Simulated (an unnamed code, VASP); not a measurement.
**AsP: VASP beside the unnamed code**

One calculation is typed for both programs; each brings its own data sets. How far apart do they land? The cell is taken from a series of runs on this material, whose earlier steps may have relaxed, scaled, displaced or heated it; both programs get it as it stands.

Method: plane waves, with VASP 6.6.1 beside it; PBEsol, r2SCAN and PBEsol, spin-orbit coupling, in the unnamed code.

## (1) Starting point

The cell holds 4 atoms: 2 P and 2 As. Its edges and angles: a = 4.368 Å, b = 3.507 Å, c = 28.000 Å, α = 90.0°, β = 90.0°, γ = 90.0°. Vacuum lies along c.

As a file:

```xyz
4
Lattice="4.3684 0.0000 0.0000 0.0000 3.5071 0.0000 0.0000 0.0000 28.0000" Properties=species:S:1:pos:R:3
P     0.2451    0.0000   15.0718
P     4.1233    0.0000   12.9282
As    1.8329    1.7535   15.1957
As    2.5355    1.7535   12.8043
```

## (2) VASP: single point, PBEsol

A single point takes one fixed geometry, so differences don't come from the geometry; what else differs is listed under the comparison.

Lines of VASP's logs that name or quote its potential files are left out.

The input, INCAR:

```
SYSTEM = AsP
PREC = Accurate
ENCUT = 400
EDIFF = 1E-06
NELM = 120
ISMEAR = -1
SIGMA = 0.02
LREAL = .FALSE.
ALGO = Normal
GGA = PS
NBANDS = 16
LORBIT = 11
LWAVE = .FALSE.
LCHARG = .FALSE.
ISIF = 2
LDIPOL = .TRUE.
IDIPOL = 3
DIPOL = 0.5 0.5 0.5
LVHAR = .TRUE.
LASPH = .TRUE.
GGA_COMPAT = .FALSE.
EFERMI = MIDGAP
NELMDL = -8
KPAR = 2
```

The input, POSCAR:

```
AsP
1.0
    4.3684249849      0.0000000000      0.0000000000
    0.0000000000      3.5070573248      0.0000000000
    0.0000000000      0.0000000000     28.0000000000
P As
2 2
Direct
    0.0561186001      0.0000000000      0.5382768935
    0.9438813999      0.0000000000      0.4617231065
    0.4195760041      0.5000000000      0.5427027093
    0.5804239959      0.5000000000      0.4572972907
```

The input, KPOINTS:

```
Automatic mesh
0
Gamma
4 6 1
0 0 0
```

PAW data sets: P and As (PBE family, release 64).

Started as:

```bash
mpirun -np 2 vasp_std
```

Numbers of over 12 decimals in the logs are rounded to 6 here.

Log:

```text
[banner, memory and clock lines left out]
running    2 mpi-ranks, on    1 nodes
 distrk:  each k-point on    1 cores,    2 groups
 distr:  one band on    1 cores,    1 groups

 POSCAR found type information on POSCAR P As
 POSCAR found :  2 types and       4 ions
|                                                                             |
|               ----> ADVICE to this user running VASP <----                  |
|                                                                             |
|     You enforced a specific xc type in the INCAR file but a different       |
|     [... a line on the potential file left out ...]
|     I HOPE YOU KNOW WHAT YOU ARE DOING!                                     |
|                                                                             |

 LDA part: xc-table for (Slater+PW92), standard interpolation
 POSCAR, INCAR and KPOINTS ok, starting setup
 FFT: planning ... GRIDC
 FFT: planning ... GRID_SOFT
 FFT: planning ... GRID
 WAVECAR not read
 entering main loop
       N       E                     dE             d eps       ncg     rms          rms(c)
DAV:   1     0.130295707217E+03    0.13030E+03   -0.51823E+03   384   0.681E+02
DAV:   2    -0.508603832438E+01   -0.13538E+03   -0.12955E+03   616   0.139E+02
DAV:   3    -0.211662499815E+02   -0.16080E+02   -0.16016E+02   536   0.599E+01
DAV:   4    -0.215124010723E+02   -0.34615E+00   -0.34532E+00   504   0.111E+01
DAV:   5    -0.215221686731E+02   -0.97676E-02   -0.97649E-02   560   0.168E+00
DAV:   6    -0.215224081908E+02   -0.23952E-03   -0.23952E-03   552   0.240E-01
DAV:   7    -0.215224132944E+02   -0.51036E-05   -0.51036E-05   576   0.303E-02
DAV:   8    -0.215224133862E+02   -0.91757E-07   -0.91733E-07   496   0.368E-03    0.744E+00
DAV:   9    -0.213550928013E+02    0.16732E+00   -0.16367E-01   448   0.226E+00    0.435E+00
DAV:  10    -0.212908492386E+02    0.64244E-01   -0.16150E-01   520   0.209E+00    0.366E-01
DAV:  11    -0.212877662244E+02    0.30830E-02   -0.14261E-02   488   0.782E-01    0.230E-01
DAV:  12    -0.212873228501E+02    0.44337E-03   -0.18453E-03   552   0.247E-01    0.126E-01
DAV:  13    -0.212869599812E+02    0.36287E-03   -0.42734E-04   512   0.107E-01    0.721E-02
DAV:  14    -0.212862018426E+02    0.75814E-03   -0.91994E-04   504   0.135E-01    0.363E-02
[...]
DAV:  19    -0.212874127362E+02   -0.25445E-04   -0.12656E-06   440   0.564E-03    0.631E-03
DAV:  20    -0.212874685734E+02   -0.55837E-04   -0.40857E-06   408   0.784E-03    0.186E-03
DAV:  21    -0.212874829161E+02   -0.14343E-04   -0.43753E-07   432   0.297E-03    0.137E-03
DAV:  22    -0.212875155547E+02   -0.32639E-04   -0.17498E-06   400   0.398E-03    0.619E-04
DAV:  23    -0.212875216046E+02   -0.60499E-05   -0.14940E-07   424   0.141E-03    0.611E-04
DAV:  24    -0.212875304740E+02   -0.88694E-05   -0.36508E-07   400   0.163E-03    0.204E-04
DAV:  25    -0.212875316025E+02   -0.11285E-05   -0.26973E-08   408   0.585E-04    0.277E-04
DAV:  26    -0.212875325462E+02   -0.94374E-06   -0.12572E-08   336   0.399E-04
   1 F= -.21287533E+02 E0= -.21287533E+02  d E =-.343143E-08
```

Hardware: 2 MPI ranks of AMD EPYC 9R45 (Zen 5), shared host.

Parts of OUTCAR (step 2):

```text
ion  position               nearest neighbor table
   1  0.056  0.000  0.538-   2 2.20   3 2.37   3 2.37
   2  0.944  0.000  0.462-   1 2.20   4 2.37   4 2.37
   3  0.420  0.500  0.543-   1 2.37   1 2.37   4 2.49
   4  0.580  0.500  0.457-   2 2.37   2 2.37   3 2.49

  LATTYP: Found a simple orthorhombic cell.
 ALAT       =     3.5070573248
 B/A-ratio  =     1.2456098034
 C/A-ratio  =     7.9839014327

 Subroutine GETGRP returns: Found  4 space group operations
 (whereof  4 operations were pure point group operations)

The static configuration has the point symmetry C_2h.

 Found     12 irreducible k-points:

   k-points           NKPTS =     12   k-points in BZ     NKDIM =     12   number of bands    NBANDS=     16

   dimension x,y,z NGX =    28 NGY =   24 NGZ =  192
   dimension x,y,z NGXF=    56 NGYF=   48 NGZF=  384

   ENCUT  =  400.0 eV  29.40 Ry    5.42 a.u.   7.12  5.72 45.66*2*pi/ulx,y,z

   NELECT =      20.0000    total number of electrons

 k-points in reciprocal lattice and weights: Automatic mesh
   0.00000000  0.00000000  0.00000000       0.042
   0.25000000  0.00000000  0.00000000       0.083
   0.50000000  0.00000000  0.00000000       0.042
   0.00000000  0.16666667  0.00000000       0.083
   0.25000000  0.16666667  0.00000000       0.167
   0.50000000  0.16666667  0.00000000       0.083
   0.00000000  0.33333333  0.00000000       0.083
   0.25000000  0.33333333  0.00000000       0.167
   0.50000000  0.33333333  0.00000000       0.083
   0.00000000  0.50000000  0.00000000       0.042
   0.25000000  0.50000000  0.00000000       0.083
   0.50000000  0.50000000  0.00000000       0.042

 dipolmoment           0.000000      0.000000      0.000000 electrons x Angstroem

 average (electrostatic) potential at core
       1 -91.4939       2 -91.4939       3 -57.3710       4 -57.3710

 E-fermi :  -2.4404

 k-point     1 :       0.0000    0.0000    0.0000
  band No.  band energies     occupation
    ...
      6      -7.1556      2.00000
      7      -6.0959      2.00000
      8      -4.6475      2.00000
      9      -4.2385      2.00000
     10      -2.7736      2.00000
     11      -2.1073      0.00000
     12      -1.0905      0.00000
     13      -0.1278      0.00000
     14       0.7022      0.00000
     15       1.5041      0.00000
    ...

 k-point     2 :       0.2500    0.0000    0.0000
  band No.  band energies     occupation
    ...
      6      -5.7795      2.00000
      7      -5.7338      2.00000
      8      -4.3156      2.00000
      9      -4.1468      2.00000
     10      -3.1152      2.00000
     11      -1.3196      0.00000
     12      -1.0034      0.00000
     13      -0.4110      0.00000
     14       0.0343      0.00000
     15       1.6686      0.00000
    ...

 k-point     3 :       0.5000    0.0000    0.0000
  band No.  band energies     occupation
    ...
      6      -5.6111      2.00000
      7      -5.1783      2.00000
      8      -4.7204      2.00000
      9      -3.6228      2.00000
     10      -3.1971      2.00000
     11      -1.1775      0.00000
     12      -0.7402      0.00000
     13       0.0529      0.00000
     14       0.2293      0.00000
     15       0.3759      0.00000
    ...

  Total        0.0788085      0.4439434     -0.0067246      0.0000000      0.0000000     -0.0408298
  in kB        0.2943460      1.6581065     -0.0251162      0.0000000      0.0000000     -0.1524972
  external PRESSURE =       0.6424454 kB  Pullay stress =       0.0000000 kB

  energy-cutoff  :      400.00
  volume of cell :      428.97
      direct lattice vectors                 reciprocal lattice vectors
     4.368424985  0.000000000  0.000000000     0.228915457  0.000000000  0.000000000
     0.000000000  3.507057325  0.000000000     0.000000000  0.285139337  0.000000000
     0.000000000  0.000000000 28.000000000     0.000000000  0.000000000  0.035714286

 POSITION                                       TOTAL-FORCE (eV/Angst)
 -----------------------------------------------------------------------------------
      0.24515      0.00000     15.07175        -0.078995      0.000000     -0.030320
      4.12328      0.00000     12.92825         0.078995     -0.000000      0.030320
      1.83289      1.75353     15.19568         0.054118     -0.000000      0.029049
      2.53554      1.75353     12.80432        -0.054118      0.000000     -0.029049
 -----------------------------------------------------------------------------------
    total drift:                                0.000000      0.000000     -0.000000

  FREE ENERGIE OF THE ION-ELECTRON SYSTEM (eV)
  ---------------------------------------------------
  free  energy   TOTEN  =       -21.2875325462 eV

  energy  without entropy=      -21.2875325428  energy(sigma->0) =      -21.28753254

 vacuum level on the upper side and lower side of the slab         1.900         1.900

 total charge
# of ion       s       p       d       tot
------------------------------------------
    1        1.085   1.361   0.000   2.446
    2        1.085   1.361   0.000   2.446
    3        1.293   1.389   0.055   2.737
    4        1.293   1.389   0.055   2.737
--------------------------------------------------
tot          4.756   5.501   0.109  10.366

[... 3 further parts left out ...]
```

## (3) the unnamed code: single point, PBEsol

The unnamed code runs on its PAW soft_1 files.

The same cell, functional, mesh and smearing now go to the unnamed code, which takes its cutoff from its data sets.

The input, input.yaml:

```yaml
crystal:
  lattice:
    - [4.3684249849, 0.0, 0.0]
    - [0.0, 3.5070573248, 0.0]
    - [0.0, 0.0, 28.0]
  atoms:
    - { symbol: P, position: [0.0561186001, 0.0, 0.5382768935] }
    - { symbol: As, position: [0.4195760041, 0.5, 0.5427027093] }
    - { symbol: As, position: [0.5804239959, 0.5, 0.4572972907] }
    - { symbol: P, position: [0.9438813999, 0.0, 0.4617231065] }
  periodic: [true, true, false]
kpoints:
  mp_grid: { grid: [4, 6, 1] }
  band_path:
    path: [[0, 0, 0], [0.5, 0, 0], [0.5, 0.5, 0], [0, 0.5, 0], [0, 0, 0]]
    npoints: 10
hamiltonian:
  xc: pbesol
  pseudopotentials: { kind: paw, paw: { folder: soft_1 }, xc_functional: pbe }
scf:
  occupations: { method: fermi_dirac, width: 0.02 }
  n_extra_bands: 5
output:
  eigenvalues: true
  write_density: true
  write_potential: true
  elf: true
  volumetric_format: npy
```

Started as:

```bash
dft run input.yaml --threads 4 --pin off --max-ram 17510MiB --backend cpu --events-out ev --progress --plain --runs-dir out
```

Log:

```text
scf.n_extra_bands = 5 over 20 filled bands (N_el = 40.0): the run solves 25 bands
Engine: dft, aarch64-unknown-linux-gnu
Pseudopotentials: kind: paw
Pseudopotential: P, paw, valence charge 5, recommended cutoff 420 eV (normal), soft_1/P.paw
Pseudopotential: As, paw, valence charge 15, recommended cutoff 420 eV (normal), soft_1/As.paw
Functional definition: PBEsol
  exchange = pbesol_x
  correlation = pbesol_c
Crystal: 4 atoms, lattice volume = 428.969 Å³
Basis set: ecut = 420 eV, 8397 PW (Γ)
Bands: 25, of which v1, the nominal top of the filled ones, is band 20 counted from 1 (19 counted from 0)
Symmetry: 4 space group operations
Space group: P2/m (ITA 10), of the structure as read, at distance tolerance 7.5e-5 Å
k-points: 12 of 24
Non-local potential: P, projectors of the file, l = 0: 2, l = 1: 2, l = 2: 1
Non-local potential: As, projectors of the file, l = 0: 2, l = 1: 2, l = 2: 3, l = 3: 1
PAW form: soft (Blöchl's): semilocal exchange-correlation on the pseudo side does not see the compensation charge
PAW frozen core: P, regenerated for the run's functional, and the local potential with it (the file was generated under x = pbe(κ = 0.804, μ = 0.219515), c = pbe(β = 0.066725))
PAW frozen core: As, regenerated for the run's functional, and the local potential with it (the file was generated under x = pbe(κ = 0.804, μ = 0.219515), c = pbe(β = 0.066725))
PAW one-centre angular grid: P, 110 points (default); XC on 64 Gauss nodes
PAW one-centre angular grid: As, 590 points (default); XC on 64 Gauss nodes
Initial density: superposition of atomic densities (neutral atoms: chi_scale 0, normalization atom)
Initial wavefunctions: pseudopotential atomic-orbital guess
Functional: x = pbesol(κ = 0.804, μ = 0.123457), c = pbesol(β = 0.046)
iter 1 solved again at ethr=2.11e-3 eV; its pass at ethr=3.10e-3 eV (dr2=8.43e-1 eV) is discarded
SCF iter   1: F=—  HF=-11105.913984 eV  |F-HF|=—  |Δ(HF+E_count)|=         —  Δρ=1.48e-2  dr2=8.42e-1  ethr=2.11e-3  ⟨swp⟩=1.2  Hψ=2777  notcnv=0
preconditioner: auto → Resta (q_TF=auto, 1.837 Å⁻¹)  ε∞=1.8  [insulator: Δε(μ)=0.890 eV  Ē_g=9.015 eV  σ=0.020 eV  W_gap=1.00  n_scr=44 (ndim 8)  ℏωp=8.0 eV  f_vac=0.755  D(μ)=0.00/eV (n_scr^D=0)  ε∞_Penn≈1.8  vacuum switching on, ρ_ref=5.9e-3 e/Å³]
SCF iter   2: F=—  HF=-11105.727053 eV  |F-HF|=—  |Δ(HF+E_count)|=   1.87e-1  Δρ=7.38e-3  dr2=1.65e-1  ethr=2.10e-3  ⟨swp⟩=3.1  Hψ=518  notcnv=0
SCF iter   3: F=—  HF=-11105.697297 eV  |F-HF|=—  |Δ(HF+E_count)|=   2.98e-2  Δρ=2.13e-3  dr2=3.53e-2  ethr=4.12e-4  ⟨swp⟩=3.3  Hψ=582  notcnv=0  defer=4
SCF iter   4: F=—  HF=-11105.689217 eV  |F-HF|=—  |Δ(HF+E_count)|=   8.08e-3  Δρ=3.79e-4  dr2=4.54e-4  ethr=8.82e-5  ⟨swp⟩=3.8  Hψ=564  notcnv=0  defer=5
SCF iter   5: F=—  HF=-11105.689655 eV  |F-HF|=—  |Δ(HF+E_count)|=   4.39e-4  Δρ=8.74e-5  dr2=6.85e-5  ethr=1.13e-6  ⟨swp⟩=3.3  Hψ=715  notcnv=0  defer=6
SCF iter   6: F=—  HF=-11105.689674 eV  |F-HF|=—  |Δ(HF+E_count)|=   1.87e-5  Δρ=3.44e-5  dr2=1.19e-5  ethr=1.71e-7  ⟨swp⟩=2.8  Hψ=586  notcnv=0  defer=6
SCF iter   7: F=—  HF=-11105.689673 eV  |F-HF|=—  |Δ(HF+E_count)|=   9.27e-7  Δρ=1.17e-5  dr2=1.24e-6  ethr=2.98e-8  ⟨swp⟩=3.1  Hψ=486  notcnv=0  defer=6
SCF iter   8: F=—  HF=-11105.689673 eV  |F-HF|=—  |Δ(HF+E_count)|=   1.90e-7  Δρ=2.90e-6  dr2=1.02e-7  ethr=3.11e-9  ⟨swp⟩=2.6  Hψ=551  notcnv=0  defer=6
SCF iter   9: F=-11105.689673 eV  HF=-11105.689673 eV  |F-HF|=1.97e-9  |Δ(HF+E_count)|=   4.23e-9  Δρ=5.96e-7  dr2=2.85e-9  ethr=2.50e-10  ⟨swp⟩=10.2  Hψ=1043  notcnv=0
SCF 1 converged in 9 iterations: F = -11105.689673 eV  dr2 = 2.85e-9
  greatest PAW one-centre occupation: 0.999 electrons in one spin orbital (limit 2), on the As atom at site 2 (counted from 0), in its partial waves of l = 2
NSCF: frozen V_eff on 41 k-points
WARN: The output density's exchange-correlation potential varies sharply where the density is thin. Do not read a vacuum level from v_tot or v_xc, or from such a field of the output density. On a cell that repeats whose density bears no net charge and no dipole along the vacuum's axis use v_es (v_loc + v_h of the components); under efield.dipole_correction with no amplitude use v_es + v_field, which holds any externa [...]
SCF converged after 9 iterations
Free energy (F): -11105.689673 eV
Harris-Foulkes:  -11105.689673 eV  (|F-HF|=1.97e-9)
Internal energy: -11105.689673 eV  (E = F + TS)
E sigma→0 (E₀):  -11105.689673 eV
Fermi energy:    -4.346584 eV
--- Per-component energies (eV) ---
  E_band       = -1021.642122
  E_kinetic    = 329.121403
  E_local      = -57041.170731  (includes V_loc(G=0)·N_el)
  E_nonlocal   = -717.524116
  E_hartree    = 28458.694730
  E_xc         = -282.445209
  E_vxc        = -267.020792  (∫ρ·V_xc dr)
  E_paw        = -5028.892285  (= ΣΔE_a)
  E_vpaw       = -242.431275  (= ΣTr[D̂ρ^β])
  E_aug_tail   = -0.000013  (compensation charges beyond the density's cutoff)
  E_ewald      = 23174.501495
  E_core_change = 2.025053  (= ΣΔE_core)
  E_smearing   = -0.000000  (= −TS)
  E_closure    = -0.000000  (closes the sum)
  Σ components = -11105.689673   (vs F -11105.689673, Δ=0.00e0)
--- Band table (eV; the first three rows and the last of 12) ---
  k-point 0: bands = [... 16 lower, -7.9925, -6.5487, -6.1394, -4.6804, -4.0128, -2.9903, -2.0335, -1.2113, ... 1 higher]
  k-point 1: bands = [... 16 lower, -8.7569, -6.8574, -6.3666, -4.9538, -3.7211, -2.5492, -1.2230 (-1.2230°), -1.0582, ... 1 higher]
  k-point 2: bands = [... 16 lower, -8.0338, -6.9527, -6.4252, -5.6637, -3.7714, -2.9299, -2.6789, -2.0514, ... 1 higher]
  k-point 11: bands = [... 16 lower, -9.3763, -8.9957, -6.3300, -6.1176, -2.3327, -1.8903, -0.0436, 0.0505, ... 1 higher]
  ° read free of the cell's end (the report's vacuum.weakly_bound_levels)
```

The job ended after 5.7 s (4 threads of Arm Neoverse V1, shared host; peak memory 0.74 GiB).

Reading the cycles: dr2 is the Hartree energy of the density residual (eV), the measure of convergence; HF is the Harris–Foulkes estimate of the energy, which meets the free energy F at convergence.

## (4) Comparison

Known differences besides the potentials themselves: the unnamed code cuts the interaction across the vacuum, VASP repeats the sheet with a dipole correction (LDIPOL); the data sets hold 40 valence electrons in the unnamed code (on its PAW soft_1 files) and 20 in VASP; the cutoff is 420 eV in the unnamed code and 400 eV in VASP; the unnamed code makes its cores anew for this functional, VASP keeps those of its PBE data sets. Total energies have different zeros and are not compared.

The two programs side by side:

```
              quantity  unnamed  VASP  difference
gap on the k mesh (eV)   0.668  0.666      +0.001
```

A gap on the mesh is an upper bound, since the band edges may lie between its points. Where the cell holds vacuum, a pressure given here is an average over it and none of the material.

## (5) VASP: single point, r2SCAN

A single point takes one fixed geometry, so differences don't come from the geometry; what else differs is listed under the comparison.

The input, INCAR:

```
SYSTEM = AsP
PREC = Accurate
ENCUT = 440
EDIFF = 1E-06
NELM = 120
ISMEAR = 0
SIGMA = 0.01
LREAL = .FALSE.
ALGO = Normal
METAGGA = R2SCAN
LASPH = .TRUE.
NBANDS = 16
LORBIT = 11
LWAVE = .FALSE.
LCHARG = .FALSE.
ISIF = 2
LDIPOL = .TRUE.
IDIPOL = 3
DIPOL = 0.5 0.5 0.5
LVHAR = .TRUE.
GGA_COMPAT = .FALSE.
EFERMI = MIDGAP
NELMDL = -8
LMIXTAU = .TRUE.
KPAR = 2
```

POSCAR is that of step 2.

The input, KPOINTS:

```
Automatic mesh
0
Gamma
6 8 1
0 0 0
```

Started as:

```bash
mpirun -np 2 vasp_std
```

Log:

```text
[banner, memory and clock lines left out]
running    2 mpi-ranks, on    1 nodes
[...]
[... a notice as in an earlier step ...]

 LDA part: xc-table for (None), standard interpolation
 POSCAR, INCAR and KPOINTS ok, starting setup
[...]
entering main loop
       N       E                     dE             d eps       ncg     rms          rms(c)
DAV:   1     0.109092507392E+03    0.10909E+03   -0.55192E+03   640   0.740E+02
DAV:   2    -0.334724424104E+02   -0.14256E+03   -0.13583E+03  1008   0.145E+02
DAV:   3    -0.502516246218E+02   -0.16779E+02   -0.16718E+02   848   0.621E+01
DAV:   4    -0.506016573564E+02   -0.35003E+00   -0.34921E+00   864   0.114E+01
[...]
DAV: 101    -0.470162144106E+02   -0.55515E-05   -0.33210E-07   496   0.500E-03    0.489E-05
DAV: 102    -0.470162164840E+02   -0.20735E-05   -0.15154E-07   480   0.389E-03    0.450E-05
DAV: 103    -0.470162171035E+02   -0.61944E-06   -0.81057E-08   480   0.306E-03
   1 F= -.47016217E+02 E0= -.47016217E+02  d E =0.000000E+00
```

OUTCAR, selected parts (step 5):

```text
  Total        1.0257045      0.5069628     -0.1852402      0.0000000      0.0000000     -0.0434108
  in kB        3.8309553      1.8934807     -0.6918628      0.0000000      0.0000000     -0.1621371
  external PRESSURE =       1.6775244 kB  Pullay stress =       0.0000000 kB

 POSITION                                       TOTAL-FORCE (eV/Angst)
 -----------------------------------------------------------------------------------
      0.24515      0.00000     15.07175         0.264883      0.000000     -0.094017
      4.12328      0.00000     12.92825        -0.264883     -0.000000      0.094017
      1.83289      1.75353     15.19568        -0.254933      0.000000      0.014552
      2.53554      1.75353     12.80432         0.254933      0.000000     -0.014552
 -----------------------------------------------------------------------------------
    total drift:                               -0.000000     -0.000000     -0.000000

  FREE ENERGIE OF THE ION-ELECTRON SYSTEM (eV)
  ---------------------------------------------------
  free  energy   TOTEN  =       -47.0162171035 eV

  energy  without entropy=      -47.0162171035  energy(sigma->0) =      -47.01621710

[... 3 further parts left out ...]
[key lines of the parts left out:]
E-fermi :  -2.3811
```

(Continued in part 2 of 2.)

[Lines on the potential files, build, host, timing and source positions are cut from VASP's logs without a mark.]

[Logs are printed without paths, hosts, clocks, repeated set-up lines and the standing remarks that a program may print on its own settings, such as how far it seeks lower states.]

[Hosts, paths, dates, database ids (printed as entryN), source tags and the programs' standing remarks are cut or masked in the printed files.]

[VASP runs that did not converge can be left out without a line of their own.]
